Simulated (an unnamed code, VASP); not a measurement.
# Mo2N: VASP beside the unnamed code, part 2 of 2

One calculation is typed for both programs; each brings its own data sets. How far apart do they land? The cell is taken from a series of runs on this material, whose earlier steps may have relaxed, scaled, displaced or heated it; both programs get it as it stands.

VASP 6.6.1 and the unnamed code.

So far: The starting structure; VASP: zone-centre phonons, PBE.

### Step 3. The unnamed code: zone-centre phonons, PBE

Level of this step: the unnamed code beside VASP: Kohn-Sham DFT, plane waves, PBE (unnamed code).

The unnamed code runs on its PAW soft_1 files.

The same cell, functional, mesh and smearing now go to the unnamed code, which takes its cutoff from its data sets.

input.yaml reads:

```yaml
crystal:
  lattice:
    - [2.8851798054, 0.0, 0.0]
    - [-1.4425899027, 2.4258631126, 0.0]
    - [0.0, 0.0, 28.6]
  atoms:
    - { symbol: "N", position: [0.0, 0.0, 0.3496503497] }
    - { symbol: Mo, position: [0.3378973204, 0.6757946407, 0.3966290006] }
    - { symbol: Mo, position: [0.6621026796, 0.3242053593, 0.3026716988] }
  periodic: [true, true, false]
kpoints:
  mp_grid: { grid: [18, 18, 1] }
hamiltonian:
  xc: pbe
  pseudopotentials: { kind: paw, paw: { folder: soft_1 } }
scf:
  occupations: { method: methfessel_paxton, width: 0.2 }
output:
  eigenvalues: true
phonons:
  method: dfpt
```

Command:

```console
> dft run input.yaml --threads 4 --pin off --max-ram 16384MiB --backend cpu --events-out ev --progress --plain --runs-dir out
```

Numbers of over 12 decimals in the logs are rounded to 6 here.

Output:

```text
Warning: crystal.symmetry: narrowed to the stabiliser of the run's FFT grids — unitary ops 4 → 2. A phonons.method: dfpt run fills in the rows of the dynamical matrix that it does not solve by its symmetry operations, which is exact only for operations that map its FFT grids onto themselves: filled in by any other, the frequencies could depend on the order in which like atoms are typed, or, by more than the grids' own error, on where the crystal sits among the grids' points. Excluded: 2 operations. The run can therefore solve more perturbations, solve them on more k-points, or both, and cost more. [rest of the remark cut]
Engine: dft, aarch64-unknown-linux-gnu
Pseudopotentials: kind: paw
Pseudopotential: N, paw, valence charge 5, recommended cutoff 420 eV (normal), soft_1/N.paw
Pseudopotential: Mo, paw, valence charge 14, recommended cutoff 420 eV (normal), soft_1/Mo.paw
Functional definition: PBE
  parameter kappa = 0.804
  parameter beta = 0.066725
  exchange = pbe_x(kappa = kappa, mu = beta*pi^2/3)
  correlation = pbe_c(beta = beta)
Crystal: 3 atoms, lattice volume = 200.173 Å³
Basis set: ecut = 420 eV, 3927 PW (Γ), exchange–correlation on 40×40×384 points (8 copies of the dense FFT grid, shifted against one another)
Bands: 21, of which v1, the nominal top of the filled ones, is band 17 counted from 1 (16 counted from 0)
Symmetry: 4 space group operations
k-points: 91 of 324 (irreducible under 2 space group operations, time reversal used)
Non-local potential: N, projectors of the file, l = 0: 2, l = 1: 2, l = 2: 1
Non-local potential: Mo, projectors of the file, l = 0: 3, l = 1: 2, l = 2: 2, l = 3: 1
PAW form: soft (Blöchl's): semilocal exchange-correlation on the pseudo side does not see the compensation charge
PAW one-centre angular grid: N, 110 points (default); XC on 64 Gauss nodes
PAW one-centre angular grid: Mo, 590 points (default); XC on 64 Gauss nodes
Initial density: superposition of atomic densities (neutral atoms: chi_scale 0, normalization atom)
Initial wavefunctions: pseudopotential atomic-orbital guess
Functional: x = pbe(κ = 0.804, μ = 0.219515), c = pbe(β = 0.066725)
SCF iter   1: F=—  HF=-10297.631897 eV  |F-HF|=—  |Δ(HF+E_count)|=         —  Δρ=7.61e-2  dr2=1.60e1  ethr=3.10e-3  ⟨swp⟩=12.3  Hψ=33995  notcnv=0
automatic band count: the SCF goes on with 25 bands, as 21 were too few: they end inside the smearing window of the response
preconditioner: auto → LDOS  [metal: Δε(μ)=0.016 eV  Ē_g=9.814 eV  σ=0.200 eV  W_gap=0.07  n_scr=18 (ndim 8)  ℏωp=10.8 eV  f_vac=0.736  D(μ)=2.05/eV (n_scr^D=12)  β→1.0]
SCF iter   2: F=—  HF=-10295.075595 eV  |F-HF|=—  |Δ(HF+E_count)|=    2.56e0  S|Δr|=    0.00e0  Δρ=5.44e-2  dr2=6.18e0  ethr=3.10e-3  ⟨swp⟩=5.2  Hψ=7997  notcnv=0  defer=169
SCF iter   3: F=—  HF=-10293.905988 eV  |F-HF|=—  |Δ(HF+E_count)|=    1.17e0  S|Δr|=    0.00e0  Δρ=7.51e-3  dr2=1.56e-1  ethr=3.10e-3  ⟨swp⟩=3.9  Hψ=6342  notcnv=0  defer=152
SCF iter   4: F=—  HF=-10293.882739 eV  |F-HF|=—  |Δ(HF+E_count)|=   2.32e-2  S|Δr|=    0.00e0  Δρ=1.76e-3  dr2=5.79e-3  ethr=4.74e-4  ⟨swp⟩=3.7  Hψ=5590  notcnv=0  defer=153
SCF iter   5: F=—  HF=-10293.881192 eV  |F-HF|=—  |Δ(HF+E_count)|=   1.55e-3  S|Δr|=    0.00e0  Δρ=5.70e-4  dr2=6.12e-4  ethr=1.75e-5  ⟨swp⟩=4.2  Hψ=5255  notcnv=0  defer=153
SCF iter   6: F=—  HF=-10293.881257 eV  |F-HF|=—  |Δ(HF+E_count)|=   6.44e-5  S|Δr|=    0.00e0  Δρ=1.71e-4  dr2=8.67e-5  ethr=1.85e-6  ⟨swp⟩=3.7  Hψ=4735  notcnv=0  defer=153
SCF iter   7: F=—  HF=-10293.881273 eV  |F-HF|=—  |Δ(HF+E_count)|=   1.59e-5  S|Δr|=    0.00e0  Δρ=4.72e-5  dr2=9.98e-6  ethr=2.63e-7  ⟨swp⟩=4.0  Hψ=4858  notcnv=0  defer=153
SCF iter   8: F=—  HF=-10293.881275 eV  |F-HF|=—  |Δ(HF+E_count)|=   2.77e-6  S|Δr|=    0.00e0  Δρ=1.32e-5  dr2=6.12e-7  ethr=3.03e-8  ⟨swp⟩=3.2  Hψ=3876  notcnv=0  defer=153
SCF iter   9: F=—  HF=-10293.881429 eV  |F-HF|=—  |Δ(HF+E_count)|=   1.54e-4  S|Δr|=    0.00e0  Δρ=3.05e-6  dr2=2.96e-8  ethr=1.85e-9  ⟨swp⟩=3.6  Hψ=4647  notcnv=0  defer=153
SCF iter  10: F=—  HF=-10293.881429 eV  |F-HF|=—  |Δ(HF+E_count)|=   1.87e-9  S|Δr|=    0.00e0  Δρ=9.95e-7  dr2=3.03e-9  ethr=8.97e-11  ⟨swp⟩=3.9  Hψ=4841  notcnv=0  defer=153
SCF iter  11: F=—  HF=-10293.881429 eV  |F-HF|=—  |Δ(HF+E_count)|=   1.44e-8  S|Δr|=    0.00e0  Δρ=4.53e-7  dr2=2.82e-10  ethr=9.17e-12  ⟨swp⟩=4.0  Hψ=4592  notcnv=0  defer=153
SCF iter  12: F=-10293.881429 eV  HF=-10293.881429 eV  |F-HF|=2.87e-10  |Δ(HF+E_count)|=  8.55e-10  S|Δr|=    0.00e0  Δρ=6.19e-8  dr2=5.09e-12  ethr=1.00e-12  ⟨swp⟩=23.4  Hψ=23770  notcnv=0
SCF 1 converged in 12 iterations: F = -10293.881429 eV  dr2 = 5.09e-12
  greatest PAW one-centre occupation: 0.999 electrons in one spin orbital (limit 2), on the Mo atom at site 2 (counted from 0), in its partial waves of l = 0
DFPT response loops at Γ: preconditioner auto → none (partly filled bands, converged f_vac=0.744); β = 0.50; Broyden in place of MSR1
SCF converged after 12 iterations
Stability not checked: this state was not tested for a lower state beside it, because cold or Methfessel-Paxton smearing, or corrected tetrahedra, fill the levels in a way that the test cannot read (fill_not_monotonic; see scf.lower_state_search)
Free energy (F): -10293.881429 eV
Harris-Foulkes:  -10293.881429 eV  (|F-HF|=2.87e-10)
Internal energy: -10293.880631 eV  (E = F + TS)
E sigma→0 (E₀):  -10293.881229 eV
Entropy (-TS):   -0.000798 eV (-0.266 meV/atom)
Fermi energy:    -4.984429 eV
--- Per-component energies (eV) ---
  E_band       = -927.260154
  E_kinetic    = 970.063700
  E_local      = -81032.568105  (includes V_loc(G=0)·N_el)
  E_nonlocal   = 333.074647
  E_hartree    = 39826.088679
  E_xc         = -408.907423
  E_vxc        = -510.810690  (∫ρ·V_xc dr)
  E_paw        = -6551.570446  (= ΣΔE_a)
  E_vpaw       = -339.197997  (= ΣTr[D̂ρ^β])
  E_aug_tail   = 0.000986  (compensation charges beyond the density's cutoff)
  E_ewald      = 36569.937331
  E_smearing   = -0.000798  (= −TS)
  E_closure    = -0.000000  (closes the sum)
  Σ components = -10293.881429   (vs F -10293.881429, Δ=0.00e0)
--- Band table (eV; the first three rows and the last of 91) ---
  k-point 0: bands = [... 13 lower, -6.5279, -6.0994, -5.9571, -5.8574, -5.1232, -4.7845, -4.4308, -4.3323, ... 4 higher]
  k-point 1: bands = [... 13 lower, -6.4272, -6.2749, -6.0161, -5.9226, -5.2107, -4.9014, -4.3703, -4.2794, ... 4 higher]
  k-point 2: bands = [... 13 lower, -6.7868, -6.2597, -6.1302, -5.8376, -5.1405, -5.0074, -4.4518, -4.0651, ... 4 higher]
  k-point 90: bands = [... 13 lower, -6.8099, -6.5576, -6.1270, -4.8282, -3.8410, -3.3338, -2.7408, -2.0610, ... 4 higher]
  ° read free of the cell's end (the report's vacuum.weakly_bound_levels)
--- Phonons (Γ-DFPT): 9 representative perturbations + reference, on 91 of 324 k-points (Σ response iterations 47) ---
  ASR residual: 4.634e-5 → 0.000e0 eV/Å²; symmetrization residual: 1.458e-5 eV/Å²
  The last average, over the group as it would stand without the narrowing to the FFT grids, took up to 1.894e-6 eV/Å² of the zone centre's force constants
  ASR residual per site (eV/Å²): 2.74e-5 4.54e-5 4.63e-5
  Γ frequencies (cm⁻¹): 0.00 0.00 0.00 113.09 123.54 187.28 189.18 225.77 610.74
  non-analytic LO–TO correction: not included (Born effective charges unavailable; polar crystals: no LO–TO splitting at Γ)
```

Run time: 2.2 min. Hardware: 4 threads of Arm Neoverse V1, shared host; peak memory 1.3 GiB.

### Step 4. Comparison

Known differences besides the potentials themselves: the unnamed code cuts the interaction across the vacuum, VASP repeats the sheet without a dipole correction; the cutoff is 420 eV in the unnamed code and 600 eV in VASP. Total energies have different zeros and are not compared.

The two programs side by side:

```tsv
quantity	unnamed code	VASP	difference
optical mode 1 (cm⁻¹)	113.1	113.6	-0.47 %
optical mode 2 (cm⁻¹)	123.5	124.0	-0.33 %
optical mode 3 (cm⁻¹)	187.3	190.1	-1.48 %
optical mode 4 (cm⁻¹)	189.2	190.2	-0.54 %
optical mode 5 (cm⁻¹)	225.8	226.3	-0.25 %
optical mode 6 (cm⁻¹)	610.7	612.0	-0.21 %
```

Modes are paired by rising frequency, not by their patterns, so a pair may set unlike modes beside each other; they are those without the splitting of longitudinal modes. Where the cell holds vacuum, a pressure given here is an average over it and none of the material.

### Step 5. Summary of results

* r.m.s. difference of the optical zone-centre modes, each program's sorted by frequency (zone-centre phonons, PBE): 1.4 cm⁻¹
* difference in optical mode 3 (zone-centre phonons, PBE): -1.5 %

**Reading.** The r.m.s. difference of the optical zone-centre modes, each program's sorted by frequency is 1.4 cm⁻¹ (zone-centre phonons, PBE). Among the rows given in per cent, the largest difference of the zone-centre phonons, PBE pair is in optical mode 3, -1.5 %. How closely two codes agree says nothing of how well the functional describes the real material.

[Lines on the potential files, build, host, timing and source positions are cut from VASP's logs without a mark.]

[Logs are printed without paths, hosts, clocks, repeated set-up lines and the standing remarks that a program may print on its own settings, such as how far it seeks lower states.]

[Hosts, paths, dates, database ids (printed as entryN), source tags and the programs' standing remarks are cut or masked in the printed files.]

[VASP runs that did not converge can be left out without a line of their own.]
